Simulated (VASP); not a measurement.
SnTe (rock salt) is relaxed at rising pressure, each step from the one before. Symmetry mostly holds the structure type, and other phases were not tried. The mesh and the smearing change along the series, and such a change leaves a small step in it.

Input:

```xyz
2
Lattice="0.0000 3.1173 3.1173 3.1173 0.0000 3.1173 3.1173 3.1173 0.0000" Properties=species:S:1:pos:R:3 pbc="T T T"
Sn     0.0000     0.0000     0.0000
Te     3.1173     3.1173     3.1173
```

Method: LDA (Ceperley-Alder, Perdew-Zunger), VASP's LDA PAW potentials (set 64) (plane waves; VASP 6.6.1). Settings: 500 eV cut-off, Γ-centred meshes as in the table, Gaussian smearing of 0.050 eV at 0 and 5 GPa and first-order Methfessel-Paxton smearing of 0.1 eV from 10 GPa up, potentials Sn_d Te.

| P (GPa) | V (Å³/atom) | H − H(0) (eV/atom) | space group | k-mesh |
|---|---|---|---|---|
| 0 | 30.29 | 0.000 | Fm-3m | 7×7×7 |
| 5 | 27.92 | 0.912 | Fm-3m | 8×8×8 |
| 10 | 26.28 | 1.757 | Fm-3m | 11×11×11 |
| 20 | 23.94 | 3.319 | Fm-3m | 11×11×11 |
| 30 | 22.32 | 4.762 | Fm-3m | 11×11×11 |
| 45 | 20.63 | 6.770 | Fm-3m | 12×12×12 |

Pressures at which the relaxation failed are left out.

The compound is SnTe in the rock salt structure, which distorts at low temperature.
